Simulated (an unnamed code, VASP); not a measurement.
# HfTeS in two plane-wave programs, part 2 of 2

One calculation is typed for both programs; each brings its own data sets. How far apart do they land? The structure shown is the start of the unnamed-code relaxation below; VASP solves that cell, so the two are compared at the walk's first step.

VASP 6.6.1 and the unnamed code.

So far. Step 4 (Comparison): The forces differ by 15 meV/Å r.m.s., which is 34.2 % of the r.m.s. force of 0.043 eV/Å (both taken over all components). Where the cell holds vacuum, a pressure given here is an average over it and none of the material.

## (6) the unnamed code: relaxation, PBEsol

Level of this step: the unnamed code beside VASP: Kohn-Sham DFT, plane waves, PBEsol (unnamed code).

The two programs are compared at the cell with which this relaxation starts, whose forces are those of its first step.

The structure compared here is the start of the unnamed-code relaxation; VASP solves that cell, so the two are compared at the walk's first step.

input.yaml

```yaml
crystal:
  lattice:
    - [3.7717415814, 0.0, 0.0]
    - [-1.8858707907, 3.2340831941, 0.0]
    - [0.0, 0.0, 30.0]
  atoms:
    - { symbol: Hf, position: [0.0, 0.0, 0.3389234402] }
    - { symbol: S, position: [0.3333333333, 0.6666666667, 0.3822679154] }
    - { symbol: Te, position: [0.6666666667, 0.3333333333, 0.275475311] }
  periodic: [true, true, false]
kpoints:
  mp_grid: { grid: [15, 15, 1] }
hamiltonian:
  xc: pbesol
  pseudopotentials: { kind: paw, paw: { folder: soft_1 }, xc_functional: pbe }
scf:
  occupations: { method: methfessel_paxton, width: 0.2 }
output:
  forces: true
  stress: true
  eigenvalues: true
relax:
  adjacent_minimum: "off"
  f_tol: 0.001
  max_steps: 60
```

Run with:

```console
dft run input.yaml --threads 8 --pin off --max-ram 16384MiB --backend cpu --events-out ev --progress --plain --runs-dir out
```

Numbers of over 12 decimals in the logs are rounded to 6 here.

What it wrote:

```text
[...]
Crystal: 3 atoms, lattice volume = 365.944 Å³
Basis set: ecut = 420 eV, 7185 PW (Γ), exchange–correlation on 54×54×432 points (8 copies of the dense FFT grid, shifted against one another)
Bands: 29, of which v1, the nominal top of the filled ones, is band 24 counted from 1 (23 counted from 0)
Symmetry: 2 space group operations
[...]
--- Relaxed structure (5 steps of the walk, 4 accepted, 0 SCFs on fresh bases) ---
  F+E_penalty+E_count = -23388.80399184 eV   max|allowed force component| = 4.213e-4 eV/Å
  cell:  # Å, volume = 365.9438 Å³
    - [3.7717415814, 0.0, 0.0]
    - [-1.8858707907, 3.2340831941, 0.0]
    - [0.0, 0.0, 30.0]
  atoms:
    - { symbol: Hf, position: [-0.000189574, -0.000379147, 0.338945] }
    - { symbol: S, position: [0.334308, 0.668615, 0.381939] }
    - { symbol: Te, position: [0.665882, 0.331764, 0.275784] }
[key lines of the parts left out:]
SCF converged after 3 iterations
Free energy (F): -23388.803992 eV
Fermi energy:    -4.715790 eV
P = ½ c Tr σ = -0.3277 N/m
```

Elapsed: 46 s, on 8 threads of Arm Neoverse V1, shared host; peak memory 1.3 GiB.

## (7) VASP: single point, PBEsol, start cell, pair 2

The same cell, functional, mesh and smearing now go to VASP, with its own data sets.

INCAR

```
SYSTEM = HfTeS
PREC = Accurate
ENCUT = 400
EDIFF = 1E-06
NELM = 120
ISMEAR = 1
SIGMA = 0.2
LREAL = .FALSE.
ALGO = Normal
GGA = PS
NBANDS = 17
LASPH = .TRUE.
LORBIT = 11
LWAVE = .FALSE.
LCHARG = .FALSE.
ISIF = 2
LDIPOL = .TRUE.
IDIPOL = 3
DIPOL = 0.5 0.5 0.332
LVHAR = .TRUE.
GGA_COMPAT = .FALSE.
NELMDL = -8
KPAR = 2
```

POSCAR

```
HfTeS
1.0
    3.7717415814      0.0000000000      0.0000000000
   -1.8858707907      3.2340831941      0.0000000000
    0.0000000000      0.0000000000     30.0000000000
Hf S Te
1 1 1
Direct
    0.0000000000      0.0000000000      0.3389234333
    0.3333332618      0.6666665236      0.3822679000
    0.6666667082      0.3333334164      0.2754753000
```

KPOINTS

```
Automatic mesh
0
Gamma
15 15 1
0 0 0
```

The projector-augmented-wave data sets are Hf_pv, S and Te (PBE family, release 64).

Run with:

```console
mpirun -np 2 vasp_std
```

What it wrote:

```text
[banner, memory and clock lines left out]
running    2 mpi-ranks, on    1 nodes
[...]
[... a notice as in an earlier step ...]

 LDA part: xc-table for (Slater+PW92), standard interpolation
 POSCAR, INCAR and KPOINTS ok, starting setup
[...]
entering main loop
       N       E                     dE             d eps       ncg     rms          rms(c)
DAV:   1     0.961545047144E+02    0.96155E+02   -0.80977E+03  2728   0.736E+02
DAV:   2    -0.115248979215E+02   -0.10768E+03   -0.10522E+03  2817   0.151E+02
DAV:   3    -0.229783760875E+02   -0.11453E+02   -0.11400E+02  3170   0.506E+01
DAV:   4    -0.232185834854E+02   -0.24021E+00   -0.23993E+00  3520   0.871E+00
[...]
DAV:  25    -0.219313213129E+02   -0.39038E-05   -0.77538E-08  2357   0.705E-04    0.663E-04
DAV:  26    -0.219313240656E+02   -0.27527E-05   -0.68418E-08  2211   0.588E-04    0.189E-04
DAV:  27    -0.219313248498E+02   -0.78421E-06   -0.64982E-09  2253   0.263E-04
   1 F= -.21931325E+02 E0= -.21931550E+02  d E =0.674984E-03
```

OUTCAR, selected parts (step 7):

```text
  Total       -0.7728979     -0.3368464     -0.3894705      0.0000000      0.1026991      0.0000000
  in kB       -3.3839062     -1.4747829     -1.7051821      0.0000000      0.4496379      0.0000000
  external PRESSURE =      -2.1879571 kB  Pullay stress =       0.0000000 kB

 POSITION                                       TOTAL-FORCE (eV/Angst)
 -----------------------------------------------------------------------------------
      0.00000      0.00000     10.16770        -0.000000     -0.024202      0.030299
      0.00000      2.15606     11.46804         0.000000      0.046319     -0.132682
      1.88587      1.07803      8.26426        -0.000000     -0.022117      0.102383
 -----------------------------------------------------------------------------------
    total drift:                               -0.000001      0.000340      0.000433

  FREE ENERGIE OF THE ION-ELECTRON SYSTEM (eV)
  ---------------------------------------------------
  free  energy   TOTEN  =       -21.9313248498 eV

  energy  without entropy=      -21.9319998336  energy(sigma->0) =      -21.93154984

[... 1 part as in an earlier step ...]

[... 2 further parts left out ...]
[key lines of the parts left out:]
E-fermi :  -2.6206
```

The run ends at a pressure of -0.22 GPa, with forces up to 0.14 eV/Å.

## (8) Side by side

What differs besides the data sets and the points named for the pairs above, as far as they apply: the data sets hold 48 valence electrons in the unnamed code (on its PAW soft_1 files) and 22 in VASP. Total energies have different zeros and are not compared.

Forces (eV/Å; atoms numbered as in POSCAR):

| atom | unnamed code x, y, z | VASP x, y, z |
| --- | --- | --- |
| Hf1 | 0.000, -0.025, 0.007 | 0.000, -0.024, 0.030 |
| S2 | 0.000, 0.047, -0.097 | 0.000, 0.046, -0.133 |
| Te3 | 0.000, -0.022, 0.090 | 0.000, -0.022, 0.102 |

The forces differ by 15 meV/Å r.m.s., which is 25.0 % of the r.m.s. force of 0.060 eV/Å (both taken over all components). Where the cell holds vacuum, a pressure given here is an average over it and none of the material.

## (9) the unnamed code: relaxation, PBEsol

The two programs are compared at the cell with which this relaxation starts, whose forces are those of its first step.

The structure compared here is the start of the unnamed-code relaxation; VASP solves that cell, so the two are compared at the walk's first step.

input.yaml, the sections that differ from step 6:

```yaml
crystal:
  lattice:
    - [3.8090855575, 0.0, 0.0]
    - [-1.9045427787, 3.2340831941, 0.0]
    - [0.0, 0.0, 30.0]
  atoms:
    - { symbol: Hf, position: [-0.0001895737, -0.0003791475, 0.3389445123] }
    - { symbol: S, position: [0.3343075086, 0.6686150171, 0.3819385762] }
    - { symbol: Te, position: [0.6658820652, 0.3317641304, 0.275783578] }
  periodic: [true, true, false]
# kpoints, hamiltonian, scf, output, relax: as in step 6
```

Run with:

```console
dft run input.yaml --threads 8 --pin off --max-ram 16384MiB --backend cpu --events-out ev --progress --plain --runs-dir out
```

What it wrote:

```text
[...]
Crystal: 3 atoms, lattice volume = 369.567 Å³
Basis set: ecut = 420 eV, 7221 PW (Γ), exchange–correlation on 54×54×432 points (8 copies of the dense FFT grid, shifted against one another)
Bands: 29, of which v1, the nominal top of the filled ones, is band 24 counted from 1 (23 counted from 0)
Symmetry: 2 space group operations
[...]
F+E_penalty+E_count = -23388.79769591 eV   max|allowed force component| = 1.442e-4 eV/Å
  cell:  # Å, volume = 369.5670 Å³
    - [3.8090855575, -2.94448014263495e-11, 0.0]
    - [-1.904542778725, 3.234083, 0.0]
    - [0.0, 0.0, 30.0]
  atoms:
    - { symbol: Hf, position: [-0.000404705, -0.000809411, 0.338970] }
    - { symbol: S, position: [0.335258, 0.670516, 0.381612] }
    - { symbol: Te, position: [0.665147, 0.330294, 0.276085] }
[key lines of the parts left out:]
SCF converged after 5 iterations
Free energy (F): -23388.797696 eV
Fermi energy:    -4.715395 eV
P = ½ c Tr σ = -0.6545 N/m
```

It took 50 s on 8 threads of Arm Neoverse V1, shared host; peak memory 1.3 GiB.

## (10) VASP: single point, PBEsol, start cell, pair 3

The same cell, functional, mesh and smearing now go to VASP, with its own data sets.

INCAR is that of step 7.

POSCAR

```
HfTeS
1.0
    3.8090855575      0.0000000000      0.0000000000
   -1.9045427787      3.2340831941      0.0000000000
    0.0000000000      0.0000000000     30.0000000000
Hf S Te
1 1 1
Direct
    0.9998104563      0.9996209127      0.3389445000
    0.3343075718      0.6686151438      0.3819385667
    0.6658820963      0.3317641927      0.2757835667
```

KPOINTS is that of step 7.

Run with:

```console
mpirun -np 2 vasp_std
```

What it wrote:

```text
[... set-up lines as in an earlier step ...]
 entering main loop
       N       E                     dE             d eps       ncg     rms          rms(c)
DAV:   1     0.952809618808E+02    0.95281E+02   -0.80934E+03  2728   0.736E+02
DAV:   2    -0.113294700665E+02   -0.10661E+03   -0.10480E+03  2854   0.152E+02
DAV:   3    -0.229879687887E+02   -0.11658E+02   -0.11600E+02  3167   0.507E+01
DAV:   4    -0.232375650743E+02   -0.24960E+00   -0.24929E+00  3544   0.881E+00
[...]
DAV:  25    -0.219244879415E+02   -0.35092E-05   -0.80743E-08  2340   0.697E-04    0.523E-04
DAV:  26    -0.219244905076E+02   -0.25661E-05   -0.54575E-08  2231   0.547E-04    0.285E-04
DAV:  27    -0.219244908525E+02   -0.34492E-06   -0.23159E-09  2101   0.175E-04
   1 F= -.21924491E+02 E0= -.21924833E+02  d E =0.102575E-02
```

OUTCAR, selected parts (step 10):

```text
  Total       -1.1997852     -0.4105074     -0.3789150     -0.0000000      0.0958751      0.0000000
  in kB       -5.2014078     -1.7796657     -1.6427036     -0.0000000      0.4156456      0.0000000
  external PRESSURE =      -2.8745924 kB  Pullay stress =       0.0000000 kB

 POSITION                                       TOTAL-FORCE (eV/Angst)
 -----------------------------------------------------------------------------------
      1.90454      3.23286     10.16833        -0.000000     -0.023413      0.030088
     -0.00000      2.16236     11.45816         0.000000      0.043957     -0.130013
      1.90454      1.07295      8.27351        -0.000000     -0.020545      0.099925
 -----------------------------------------------------------------------------------
    total drift:                               -0.000001      0.000345      0.000529

  FREE ENERGIE OF THE ION-ELECTRON SYSTEM (eV)
  ---------------------------------------------------
  free  energy   TOTEN  =       -21.9244908525 eV

  energy  without entropy=      -21.9255166001  energy(sigma->0) =      -21.92483277

[... 1 part as in an earlier step ...]

[... 2 further parts left out ...]
[key lines of the parts left out:]
E-fermi :  -2.6380
```

The run ends at a pressure of -0.29 GPa, with forces up to 0.14 eV/Å.

## (11) Comparison

What differs besides the data sets and the points named for the pairs above, as far as they apply: the data sets hold 48 valence electrons in the unnamed code (on its PAW soft_1 files) and 22 in VASP. Total energies have different zeros and are not compared.

Forces (eV/Å; atoms numbered as in POSCAR):

| atom | unnamed code x, y, z | VASP x, y, z |
| --- | --- | --- |
| Hf1 | 0.000, -0.024, 0.007 | 0.000, -0.023, 0.030 |
| S2 | 0.000, 0.045, -0.094 | 0.000, 0.044, -0.130 |
| Te3 | 0.000, -0.021, 0.087 | 0.000, -0.021, 0.100 |

The forces differ by 15 meV/Å r.m.s., which is 25.5 % of the r.m.s. force of 0.058 eV/Å (both taken over all components). Where the cell holds vacuum, a pressure given here is an average over it and none of the material.

## (12) Results

* r.m.s. force difference (single point, PBEsol, start cell, pair 1): 15 meV/Å
* r.m.s. force difference (single point, PBEsol, start cell, pair 2): 15 meV/Å
* r.m.s. force difference (single point, PBEsol, start cell, pair 3): 15 meV/Å

In words: The r.m.s. force difference is 15 meV/Å (single point, PBEsol, start cell, pair 2), beyond the 12 meV/Å picked in this series as the mark of a large difference. The data sets hold unlike numbers of valence electrons (48 in the unnamed code and 22 in VASP), so part of the differences may come from the potentials. For single point, PBEsol, start cell, pair 1, no further run moves any of the tabulated differences by more than a quarter of its size. What causes the difference of the single point, PBEsol, start cell, pair 2 pair stays open here. What causes the difference of the single point, PBEsol, start cell, pair 3 pair stays open here. 5 further pairs of this series are not shown here. How closely two codes agree says nothing of how well the functional describes the real material.

[Lines on the potential files, build, host, timing and source positions are cut from VASP's logs without a mark.]

[Logs are printed without paths, hosts, clocks, repeated set-up lines and the standing remarks that a program may print on its own settings, such as how far it seeks lower states.]

[Hosts, paths, dates, database ids (printed as entryN), source tags and the programs' standing remarks are cut or masked in the printed files.]

[VASP runs that did not converge can be left out without a line of their own.]
